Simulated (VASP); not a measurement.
Write the native input for VASP 6.6.1 that does the following.

```yaml
Task: single point
Functional: r2SCAN
Potentials_or_basis: VASP PAW PBE potentials, release 64 (Be, Cd, O)
Cutoff: 520 eV
k_mesh: 6 × 6 × 4
Occupations: gaussian, width 0.01 eV
Spin: no spin polarisation
Dipole_correction: no
Further_INCAR_settings: ALGO = Normal; EDIFF = 1e-06; NBANDS = 21
```

BeCdO2:

```
Be Cd O
1.0
     3.05030    0.00000    0.00000
    -1.52515    2.64164    0.00000
     0.00000    0.00000    5.44214
Be Cd O
1 1 2
Cartesian
  0.0000 1.7611 0.0795
  1.5251 0.8805 2.8392
  0.0000 1.7611 1.6251
  1.5251 0.8805 4.9800
```

The cell was built by a generator and needn't be a form met in nature.

The input as run:

POSCAR

```
BeCdO2
1.0
    3.0502977081      0.0000000000      0.0000000000
   -1.5251488541      2.6416353043      0.0000000000
    0.0000000000      0.0000000000      5.4421438912
Be Cd O
1 1 2
Direct
    0.3333333333      0.6666666667      0.0146124928
    0.6666666667      0.3333333333      0.5216999833
    0.3333333333      0.6666666667      0.2986104438
    0.6666666667      0.3333333333      0.9150770801
```

INCAR.step1

```
SYSTEM = BeCdO2
  PREC = Accurate
  ENCUT = 520
  ISMEAR = 0
  SIGMA = 0.01
  LREAL = .FALSE.
  LASPH = .TRUE.
  NELM = 100
  NBANDS = 21
  GGA = PE
  ALGO = Normal
  EDIFF = 1E-4
  LWAVE = .TRUE.
  LCHARG = .FALSE.
```

INCAR.step2

```
SYSTEM = BeCdO2
  PREC = Accurate
  ENCUT = 520
  EDIFF = 1E-6
  ISMEAR = 0
  SIGMA = 0.01
  LREAL = .FALSE.
  LASPH = .TRUE.
  NELM = 100
  ALGO = Normal
  ISIF = 2
  LWAVE = .FALSE.
  LCHARG = .TRUE.
  METAGGA = R2SCAN
  LMIXTAU = .TRUE.
  LELF = .TRUE.
  LVHAR = .TRUE.
  NBANDS = 21
  ISTART = 1
```

KPOINTS

```
regular mesh
0
G
  6 6 4
  0 0 0
```

Potentials or basis: VASP PAW PBE potentials, release 64 (Be, Cd, O).

Command:

```bash
$ cat potpaw_PBE.64/Be/POTCAR potpaw_PBE.64/Cd/POTCAR potpaw_PBE.64/O/POTCAR > POTCAR
$ cp INCAR.step1 INCAR
$ mpirun -np 1 vasp_std > vasp.out
$ cp INCAR.step2 INCAR
$ mpirun -np 1 vasp_std > vasp.out
```

Results of the run:

```json
{
  "Pressure": "1.7 GPa",
  "Largest force": "0.267 eV/Å",
  "Band gap on the k mesh": "1.25 eV, direct"
}
```

Caveat: the PAW data sets were made with another functional, which shifts forces and pressure a little.

It took 73 s on 1 thread of AMD EPYC 7R13 Processor (Zen 3) (shared host), peak memory 0.15 GiB.
